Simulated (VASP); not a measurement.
# ScHg (Fm-3m) in VASP: notebook, part 2 of 2

VASP 6.6.1. Earlier steps stand in the parts before.

## (3) Single point, PBEsol

This run uses another cell than the first one, of 17.47 Å³/atom.

Contents of INCAR:

```
ALGO     = Normal         # electronic algorithm
EDIFF    = 1E-6           # SCF threshold, eV
ENCUT    = 500            # plane-wave cutoff, eV
GGA      = PS             # functional
GGA_COMPAT= F            
ISIF     = 2              # what is computed and relaxed
ISMEAR   = 1              # smearing method
LASPH    = T              # aspherical terms in the spheres
LCHARG   = F              # write CHGCAR
LREAL    = F              # projectors in reciprocal space
LWAVE    = F              # write WAVECAR
NBANDS   = 18             # bands
NELM     = 120            # most SCF steps
PREC     = Accurate       # precision mode
SIGMA    = 0.05           # smearing width, eV
```

Contents of KPOINTS:

```
k-points
0
Gamma
  8 8 8
```

Contents of POSCAR:

```
ScHg
1.0
    0.0000000000      2.5948372497      2.5948372497
    2.5948372497      0.0000000000      2.5948372497
    2.5948372497      2.5948372497      0.0000000000
Sc Hg
1 1
Direct
    0.0000000000      0.0000000000      0.0000000000
    0.5000000000      0.5000000000      0.5000000000
```

Potentials or basis: VASP PAW PBE potentials, release 64 (Sc_sv, Hg).

The run is started by

```
cat potpaw_PBE.64/Sc_sv/POTCAR potpaw_PBE.64/Hg/POTCAR > POTCAR
mpirun -np 1 vasp_std > vasp.out
```

Run time: 21 s. Hardware: 1 thread of AMD EPYC 7R43 (Zen 3), shared host; peak memory 0.13 GiB.

It converged, with:

```
Free energy            : -6.3926 eV
Pressure               : 41.0 GPa
Band gap on the k mesh : zero (an odd number of electrons rules out a gap without spin polarisation)
```

Levels at points of the mesh, in eV from the Fermi level:
```csv
k point,band 7,band 8,band 9,band 10,band 11,band 12,band 13,band 14,band 15,band 16
"(0.00, 0.00, 0.00)",-9.11,-8.84,-8.84,-8.84,2.11,2.11,2.11,3.57,3.57,8.03
"(0.50, 0.00, 0.00)",-8.54,-8.08,-8.08,-4.81,-3.98,-0.26,-0.26,2.46,2.46,3.56
"(0.50, 0.50, 0.00)",-8.77,-7.92,-7.92,-5.76,-2.02,1.18,2.97,2.97,3.14,3.14
```

Caveat: the cell stands under pressure; the PAW data sets were made with another functional, which shifts forces and pressure a little; spin-orbit coupling is left out, which moves the levels of the heavy elements.

## (4) Single point, PBEsol

This run uses another cell than the first one, of 19.47 Å³/atom.

Contents of INCAR:

```
SYSTEM = ScHg
PREC     = Accurate       ! precision mode
ENCUT    = 500            ! plane-wave cutoff, eV
EDIFF    = 1E-6           ! SCF threshold, eV
ISMEAR   = 1              ! smearing method
SIGMA    = 0.05           ! smearing width, eV
LREAL    = .False.        ! projectors in reciprocal space
LASPH    = .True.         ! aspherical terms in the spheres
NELM     = 120            ! most SCF steps
ALGO     = Normal         ! electronic algorithm
ISIF     = 2              ! what is computed and relaxed
LWAVE    = .False.        ! write WAVECAR
LCHARG   = .False.        ! write CHGCAR
GGA      = PS             ! functional
NBANDS   = 18             ! bands
GGA_COMPAT= .False.
```

Contents of KPOINTS:

```
regular mesh
0
Gamma
  8 8 8
  0 0 0
```

Contents of POSCAR:

```
ScHg
1.0
    0.0000000000      2.6903446720      2.6903446720
    2.6903446720      0.0000000000      2.6903446720
    2.6903446720      2.6903446720      0.0000000000
Sc Hg
1 1
Direct
    0.0000000000      0.0000000000      0.0000000000
    0.5000000000      0.5000000000      0.5000000000
```

Potentials or basis: VASP PAW PBE potentials, release 64 (Sc_sv, Hg).

The run is started by

```
cat potpaw_PBE.64/Sc_sv/POTCAR potpaw_PBE.64/Hg/POTCAR > POTCAR
mpirun -np 1 vasp_std > vasp.out
```

OUTCAR:

```text
SYSTEM = ScHg
   PREC = Accurate
   ENCUT = 500
   EDIFF = 1E-6
   ISMEAR = 1
   LREAL = .False.
   LASPH = .True.
   NELM = 120
   ISIF = 2
   GGA = PS

 ion  position               nearest neighbor table
   1  0.000  0.000  0.000-   2 2.69   2 2.69   2 2.69   2 2.69   2 2.69   2 2.69
   2  0.500  0.500  0.500-   1 2.69   1 2.69   1 2.69   1 2.69   1 2.69   1 2.69

  LATTYP: Found a face centered cubic cell.
 ALAT       =     5.3806893440

  Lattice vectors:

 A1 = (   0.0000000000,   2.6903446720,   2.6903446720)
 A2 = (   2.6903446720,   0.0000000000,   2.6903446720)
[... 690 lines left out ...]

  FORCE on cell =-STRESS in cart. coord.  units (eV):
  Direction    XX          YY          ZZ          XY          YZ          ZX
  --------------------------------------------------------------------------------------
  -------------------------------------------------------------------------------------
  Total        4.9851721      4.9851721      4.9851721      0.0000000     -0.0000000      0.0000000
  in kB      205.0864530    205.0864530    205.0864530      0.0000000     -0.0000000      0.0000000
  external PRESSURE =     205.0864530 kB  Pullay stress =       0.0000000 kB

 VOLUME and BASIS-vectors are now :
 -----------------------------------------------------------------------------
  energy-cutoff  :      500.00
  volume of cell :       38.95
      direct lattice vectors                 reciprocal lattice vectors
     0.000000000  2.690344672  2.690344672    -0.185849793  0.185849793  0.185849793
     2.690344672  0.000000000  2.690344672     0.185849793 -0.185849793  0.185849793
     2.690344672  2.690344672  0.000000000     0.185849793  0.185849793 -0.185849793

 POSITION                                       TOTAL-FORCE (eV/Angst)
 -----------------------------------------------------------------------------------
      0.00000      0.00000      0.00000         0.000000      0.000000     -0.000000
      2.69034      2.69034      2.69034        -0.000000     -0.000000      0.000000
 -----------------------------------------------------------------------------------
    total drift:                                0.000000      0.000000      0.000000

  FREE ENERGIE OF THE ION-ELECTRON SYSTEM (eV)
  ---------------------------------------------------
  free  energy   TOTEN  =        -7.1418984871 eV

  energy  without entropy=       -7.1408154818  energy(sigma->0) =       -7.14153749
```

stdout:

```text
POSCAR found type information on POSCAR ScHg
 POSCAR found :  2 types and       2 ions
 scaLAPACK will be used
 -----------------------------------------------------------------------------
|                                                                             |
|                                                                             |
|     You enforced a specific xc type in the INCAR file but a different       |
|     I HOPE YOU KNOW WHAT YOU ARE DOING!                                     |
|                                                                             |
 -----------------------------------------------------------------------------

 LDA part: xc-table for (Slater+PW92), standard interpolation
 POSCAR, INCAR and KPOINTS ok, starting setup
 FFT: planning ... GRIDC
 FFT: planning ... GRID_SOFT
 FFT: planning ... GRID
 WAVECAR not read
 entering main loop
```

It took 20 s on 1 thread of AMD EPYC 7R43 (Zen 3), shared host; peak memory 0.13 GiB.

Results:

```
Free energy            : -7.1419 eV
Pressure               : 20.5 GPa
Band gap on the k mesh : zero (an odd number of electrons rules out a gap without spin polarisation)
```

Levels at points of the mesh, in eV from the Fermi level:
```
           k point  band 9  band 10  band 11  band 12  band 13  band 14
(0.00, 0.00, 0.00)   -8.40    -8.40     1.81     1.81     1.81     3.00
(0.50, 0.00, 0.00)   -7.83    -4.88    -3.68    -0.22    -0.22     2.21
(0.50, 0.50, 0.00)   -7.68    -5.51    -1.96     0.94     2.64     2.64
```

Caveat: the cell stands under pressure; the PAW data sets were made with another functional, which shifts forces and pressure a little; spin-orbit coupling is left out, which moves the levels of the heavy elements.

## (5) Summary

| cell | gap on the mesh (eV) | pressure (GPa) |
| --- | --- | --- |
| a = 3.575 Å, angles 60.0°, 2 atoms | none | 61.6 |
| a = 3.670 Å, angles 60.0°, 2 atoms | none | 41.0 |
| a = 3.805 Å, angles 60.0°, 2 atoms | none | 20.5 |

Alike in all rows: task single point; level PBEsol; potentials or basis VASP PAW PBE potentials, release 64 (Sc_sv, Hg); no spin polarisation; k mesh 8 × 8 × 8; cutoff (eV) 500; smearing methfessel-paxton 0.05 eV.

Caveats: the cell stands under pressure; the PAW data sets were made with another functional, which shifts forces and pressure a little; spin-orbit coupling is left out, which moves the levels of the heavy elements.

Absolute energies hang on the potentials; compare differences alone.
